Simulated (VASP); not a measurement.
# InP: G0W0 gap of a sheet against vacuum

How does the G0W0 gap of a single sheet of InP depend on the vacuum between its repeats?

Main program and level: VASP 6.6.1; PBE; plane waves and PAW (In_d, P), in the first sound run; inputs show where later runs differ.

## 1. Set-up

The cell holds 2 atoms: 1 In and 1 P. Cell: a = 3.998 Å, b = 3.998 Å, c = 8.000 Å, α = 90.0°, β = 90.0°, γ = 120.0°. Vacuum lies along c.

Coordinates:

```
In P
1.0
     3.99778    0.00000    0.00000
    -1.99889    3.46218    0.00000
     0.00000    0.00000    8.00000
In P
1 1
Cartesian
  0.0000 2.3081 3.8000
  1.9989 1.1541 4.2000
```

## 2. Relaxation

The atoms are relaxed first inside the given cell, which is kept (ISIF = 2), since band edges depend on the positions.

Input file INCAR:

```
SYSTEM = InP
PREC = Accurate
ENCUT = 400
EDIFF = 1E-06
NELM = 100
ISMEAR = 0
SIGMA = 0.05
LREAL = .FALSE.
ALGO = Normal
GGA = PE
NBANDS = 15
LWAVE = .FALSE.
LCHARG = .FALSE.
KPAR = 4
IBRION = 2
NSW = 60
ISIF = 2
EDIFFG = -0.01
```

Input file POSCAR:

```
InP
1.0
    3.9977842103      0.0000000000      0.0000000000
   -1.9988921052      3.4621826850      0.0000000000
    0.0000000000      0.0000000000      8.0000000000
In P
1 1
Direct
    0.3333333333      0.6666666667      0.4750000000
    0.6666666667      0.3333333333      0.5250000000
```

Input file KPOINTS:

```
Automatic mesh
0
Gamma
6 6 1
0 0 0
```

The projector-augmented-wave data sets are In_d and P (PBE family, release 64).

Run with:

```
$ mpirun -np 8 vasp_std
```

The program printed:

```text
[banner, memory and clock lines left out]
running    8 mpi-ranks, on    1 nodes
 distrk:  each k-point on    2 cores,    4 groups
 distr:  one band on    1 cores,    2 groups

 POSCAR found type information on POSCAR InP
 POSCAR found :  2 types and       2 ions
|                                                                             |
|           W    W    AA    RRRRR   N    N  II  N    N   GGGG   !!!           |
|           W    W   A  A   R    R  NN   N  II  NN   N  G    G  !!!           |
|           W    W  A    A  R    R  N N  N  II  N N  N  G       !!!           |
|           W WW W  AAAAAA  RRRRR   N  N N  II  N  N N  G  GGG   !            |
|           WW  WW  A    A  R   R   N   NN  II  N   NN  G    G                |
|           W    W  A    A  R    R  N    N  II  N    N   GGGG   !!!           |
|                                                                             |
|     For optimal performance we recommend to set                             |
|       NCORE = 2 up to number-of-cores-per-socket                            |
|     NCORE specifies how many cores store one orbital (NPAR=cpu/NCORE).      |
|     This setting can greatly improve the performance of VASP for DFT.       |
|     The default, NCORE=1 might be grossly inefficient on modern             |
|     multi-core architectures or massively parallel machines. Do your        |
|     Unfortunately you need to use the default for GW and RPA                |
|     calculations (for HF NCORE is supported but not extensively tested      |
|     yet).                                                                   |
|                                                                             |

 LDA part: xc-table for (Slater+PW92), standard interpolation
|                                                                             |
|           W    W    AA    RRRRR   N    N  II  N    N   GGGG   !!!           |
|           W    W   A  A   R    R  NN   N  II  NN   N  G    G  !!!           |
|           W    W  A    A  R    R  N N  N  II  N N  N  G       !!!           |
|           W WW W  AAAAAA  RRRRR   N  N N  II  N  N N  G  GGG   !            |
|           WW  WW  A    A  R   R   N   NN  II  N   NN  G    G                |
|           W    W  A    A  R    R  N    N  II  N    N   GGGG   !!!           |
|                                                                             |
|     The number of bands has been changed from the values supplied in        |
|     The orbitals not found in the WAVECAR file will be initialized with     |
|     random numbers, which is usually adequate. For correlated               |
|     calculations, however, you should redo the groundstate calculation.     |
|     I found NBANDS = 15. Now, NBANDS = 16.                                  |
|                                                                             |

 POSCAR, INCAR and KPOINTS ok, starting setup
 FFT: planning ... GRIDC
 FFT: planning ... GRID_SOFT
 FFT: planning ... GRID
 WAVECAR not read
 entering main loop
       N       E                     dE             d eps       ncg     rms          rms(c)
DAV:   1     0.115507342088E+03    0.11551E+03   -0.70925E+03   224   0.838E+02
DAV:   2     0.132306959027E+01   -0.11418E+03   -0.11027E+03   248   0.237E+02
DAV:   3    -0.777195365446E+01   -0.90950E+01   -0.90544E+01   320   0.792E+01
DAV:   4    -0.802472476110E+01   -0.25277E+00   -0.25273E+00   280   0.167E+01
DAV:   5    -0.803719152581E+01   -0.12467E-01   -0.12467E-01   384   0.291E+00    0.706E+00
DAV:   6    -0.731363926359E+01    0.72355E+00   -0.12688E+00   344   0.169E+01    0.411E+00
DAV:   7    -0.724124797881E+01    0.72391E-01   -0.50633E-01   296   0.493E+00    0.134E+00
DAV:   8    -0.723394522356E+01    0.73028E-02   -0.50670E-02   296   0.264E+00    0.786E-01
DAV:   9    -0.723156130447E+01    0.23839E-02   -0.78105E-03   312   0.764E-01    0.268E-01
DAV:  10    -0.723227754891E+01   -0.71624E-03   -0.13002E-03   304   0.341E-01    0.222E-01
DAV:  11    -0.723333846226E+01   -0.10609E-02   -0.14815E-03   248   0.312E-01    0.219E-01
DAV:  12    -0.723334723872E+01   -0.87765E-05   -0.13267E-04   272   0.119E-01    0.182E-01
DAV:  13    -0.723334428463E+01    0.29541E-05   -0.91258E-05   248   0.744E-02    0.765E-02
DAV:  14    -0.723339103895E+01   -0.46754E-04   -0.21137E-05   240   0.339E-02    0.249E-02
DAV:  15    -0.723341606340E+01   -0.25024E-04   -0.45592E-06   264   0.163E-02    0.214E-02
DAV:  16    -0.723341663679E+01   -0.57339E-06   -0.27510E-07   256   0.634E-03
   1 F= -.72334166E+01 E0= -.72334166E+01  d E =-.723342E+01
 curvature:   0.00 expect dE= 0.000E+00 dE for cont linesearch  0.000E+00
 trial: gam= 0.00000 g(F)=  0.278E-01 g(S)=  0.000E+00 ort = 0.000E+00 (trialstep = 0.100E+01)
 search vector abs. value=  0.278E-01
 bond charge predicted
       N       E                     dE             d eps       ncg     rms          rms(c)
DAV:   1    -0.725011772136E+01   -0.16702E-01   -0.38349E+00   248   0.118E+01    0.495E-01
DAV:   2    -0.726101018353E+01   -0.10892E-01   -0.11176E-01   376   0.277E+00    0.221E-01
DAV:   3    -0.726093511191E+01    0.75072E-04   -0.10869E-03   304   0.347E-01    0.175E-01
DAV:   4    -0.726087160325E+01    0.63509E-04   -0.17336E-04   328   0.146E-01    0.699E-02
DAV:   5    -0.726086657720E+01    0.50260E-05   -0.44883E-05   296   0.640E-02    0.203E-02
DAV:   6    -0.726086870336E+01   -0.21262E-05   -0.26138E-06   240   0.109E-02    0.121E-02
DAV:   7    -0.726087197573E+01   -0.32724E-05   -0.20399E-06   240   0.916E-03    0.249E-03
DAV:   8    -0.726087296140E+01   -0.98567E-06   -0.21034E-07   216   0.321E-03
   2 F= -.72608730E+01 E0= -.72608730E+01  d E =-.274563E-01
[...]
3 F= -.73284814E+01 E0= -.73284814E+01  d E =-.950648E-01
[...]
4 F= -.72837629E+01 E0= -.72837629E+01  d E =-.503463E-01
[...]
5 F= -.73474285E+01 E0= -.73474285E+01  d E =-.114012E+00
 curvature:  -0.30 expect dE=-0.168E-03 dE for cont linesearch -0.168E-03
 ZBRENT: interpolating
 opt :   6.3594  next Energy=    -7.348579 (dE=-0.115E+00)
 bond charge predicted
       N       E                     dE             d eps       ncg     rms          rms(c)
DAV:   1    -0.734550766827E+01    0.19202E-02   -0.10868E+00   256   0.616E+00    0.260E-01
DAV:   2    -0.734841844268E+01   -0.29108E-02   -0.30316E-02   328   0.147E+00    0.108E-01
DAV:   3    -0.734839883589E+01    0.19607E-04   -0.30992E-04   328   0.174E-01    0.835E-02
DAV:   4    -0.734838187092E+01    0.16965E-04   -0.46816E-05   312   0.740E-02    0.313E-02
DAV:   5    -0.734838038815E+01    0.14828E-05   -0.98249E-06   232   0.263E-02    0.101E-02
DAV:   6    -0.734838150895E+01   -0.11208E-05   -0.59788E-07   192   0.661E-03    0.425E-03
DAV:   7    -0.734838285289E+01   -0.13439E-05   -0.47753E-07   208   0.514E-03    0.105E-03
DAV:   8    -0.734838391245E+01   -0.10596E-05   -0.13840E-07   192   0.361E-03    0.711E-04
DAV:   9    -0.734838448449E+01   -0.57204E-06   -0.95336E-08   208   0.297E-03
   6 F= -.73483845E+01 E0= -.73483845E+01  d E =-.114968E+00
 curvature:  -2.06 expect dE=-0.110E-04 dE for cont linesearch -0.110E-04
 trial: gam= 0.00000 g(F)=  0.535E-05 g(S)=  0.000E+00 ort =-0.386E-03 (trialstep = 0.207E+01)
 search vector abs. value=  0.535E-05
 reached required accuracy - stopping structural energy minimisation
```

Elapsed: 16 s, on 8 MPI ranks of AMD EPYC 7R43, shared host; peak memory 1.3 GiB.

Lines that name or quote the potential files are left out of all logs, and their timing lines are given in words.

OUTCAR, selected parts (step 2):

```text
ion  position               nearest neighbor table
   1  0.333  0.667  0.475-   2 2.34   2 2.34   2 2.34
   2  0.667  0.333  0.525-   1 2.34   1 2.34   1 2.34

  LATTYP: Found a hexagonal cell.
 ALAT       =     3.9977842103
 C/A-ratio  =     2.0011085089

 Subroutine GETGRP returns: Found  6 space group operations
 (whereof  6 operations were pure point group operations)

The static configuration has the point symmetry C_3v.

 Found      7 irreducible k-points:

   k-points           NKPTS =      7   k-points in BZ     NKDIM =      7   number of bands    NBANDS=     16

   dimension x,y,z NGX =    28 NGY =   28 NGZ =   54
   dimension x,y,z NGXF=    56 NGYF=   56 NGZF=  108

   ENCUT  =  400.0 eV  29.40 Ry    5.42 a.u.   6.52  6.52 13.05*2*pi/ulx,y,z

   NELECT =      18.0000    total number of electrons

 k-points in reciprocal lattice and weights: Automatic mesh
   0.00000000  0.00000000  0.00000000       0.028
   0.16666667  0.00000000  0.00000000       0.167
   0.33333333 -0.00000000  0.00000000       0.167
   0.50000000  0.00000000  0.00000000       0.083
   0.16666667  0.16666667  0.00000000       0.167
   0.33333333  0.16666667  0.00000000       0.333
   0.33333333  0.33333333  0.00000000       0.056

 average (electrostatic) potential at core
       1-101.0222       2 -87.8572

 E-fermi :   0.0506

 k-point     1 :       0.0000    0.0000    0.0000
  band No.  band energies     occupation
    ...
      5     -14.2289      2.00000
      6     -10.9181      2.00000
      7      -3.0502      2.00000
      8      -0.2111      2.00000
      9      -0.2111      2.00000
     10       1.3317      0.00000
     11       2.8271      0.00000
     12       5.0161      0.00000
     13       5.0161      0.00000
     14       5.3102      0.00000
    ...

 k-point     2 :       0.1667    0.0000    0.0000
  band No.  band energies     occupation
    ...
      5     -14.2171      2.00000
      6     -10.6306      2.00000
      7      -3.0346      2.00000
      8      -1.7506      2.00000
      9      -0.6833      2.00000
     10       1.8396      0.00000
     11       3.4788      0.00000
     12       4.6858      0.00000
     13       5.5086      0.00000
     14       5.8790      0.00000
    ...

 k-point     3 :       0.3333   -0.0000    0.0000
  band No.  band energies     occupation
    ...
      5     -14.1829      2.00000
      6      -9.8624      2.00000
      7      -4.6181      2.00000
      8      -1.7298      2.00000
      9      -1.4055      2.00000
     10       1.8086      0.00000
     11       2.9649      0.00000
     12       4.6273      0.00000
     13       6.9764      0.00000
     14       7.1951      0.00000
    ...

  Total        3.2496435      3.2496435      0.1254991     -0.0000000      0.0000000      0.0000000
  in kB       47.0204718     47.0204718      1.8158994     -0.0000000      0.0000000      0.0000000
  external PRESSURE =      31.9522810 kB  Pullay stress =       0.0000000 kB

  energy-cutoff  :      400.00
  volume of cell :      110.73
      direct lattice vectors                 reciprocal lattice vectors
     3.997784210  0.000000000  0.000000000     0.250138564  0.144417567  0.000000000
    -1.998892105  3.462182685  0.000000000     0.000000000  0.288835134  0.000000000
     0.000000000  0.000000000  8.000000000     0.000000000  0.000000000  0.125000000

 POSITION                                       TOTAL-FORCE (eV/Angst)
 -----------------------------------------------------------------------------------
     -0.00000      2.30812      3.63527        -0.000000      0.000000      0.007447
      1.99889      1.15406      4.36473         0.000000     -0.000000     -0.007447
 -----------------------------------------------------------------------------------
    total drift:                                0.000000     -0.000001      0.000183

  FREE ENERGIE OF THE ION-ELECTRON SYSTEM (eV)
  ---------------------------------------------------
  free  energy   TOTEN  =        -7.3483844845 eV

  energy  without entropy=       -7.3483844845  energy(sigma->0) =       -7.34838448

 reached required accuracy - stopping structural energy minimisation

[... 3 further parts left out ...]
```

CONTCAR:

```
InP
   1.00000000000000
     3.9977842102999999    0.0000000000000000    0.0000000000000000
    -1.9988921051999999    3.4621826850000001    0.0000000000000000
     0.0000000000000000    0.0000000000000000    8.0000000000000000
  In              P
     1     1
Direct
     0.3333333332999970    0.6666666667000030    0.4544083064388278
     0.6666666667000030    0.3333333332999970    0.5455916935611723
```

The run keeps the 6 symmetry operations of its start, so it cannot find a distortion of lower symmetry.

The steps of the relaxation:

```
step  energy less that of the first step (eV)  largest force (eV/Å)
   1                                   0.0000                0.5370
   2                                  -0.0275                0.5193
   3                                  -0.0951                0.3120
   4                                  -0.0503                0.7126
   5                                  -0.1140                0.0761
   6                                  -0.1150                0.0074
```

The atoms that moved most (Å):

```
atom     dx     dy      dz  length
 In1  0.000  0.000  -0.165   0.165
  P2  0.000  0.000   0.165   0.165
```

The relaxed structure:

```
In P
1.0
     3.99778    0.00000    0.00000
    -1.99889    3.46218    0.00000
     0.00000    0.00000    8.00000
In P
1 1
Direct
  0.33333 0.66667 0.45441
  0.66667 0.33333 0.54559
```

This step gave:

```
free energy (TOTEN) : -7.348 eV
Fermi energy        : 0.0506 eV
```

At PBE, with these data sets, the largest force is down to 0.0074 eV/Å. The lattice constant was typed and isn't relaxed: the sheet is compressed, by 3.8 N/m.

(Continued in part 2 of 5.)

[Lines on the potential files, build, host, timing and source positions are cut from VASP's logs without a mark.]

[Logs are printed without paths, hosts, clocks, repeated set-up lines and the standing remarks that a program may print on its own settings, such as how far it seeks lower states.]

[Hosts, paths, dates, database ids (printed as entryN), source tags and the programs' standing remarks are cut or masked in the printed files.]

[Pressures printed for these runs are not shown converged in the cutoff: they can be off by several GPa and have the wrong sign.]

[In band tables of VASP the shares of atoms and orbitals are scaled to a sum of 1 inside the atoms' spheres.]
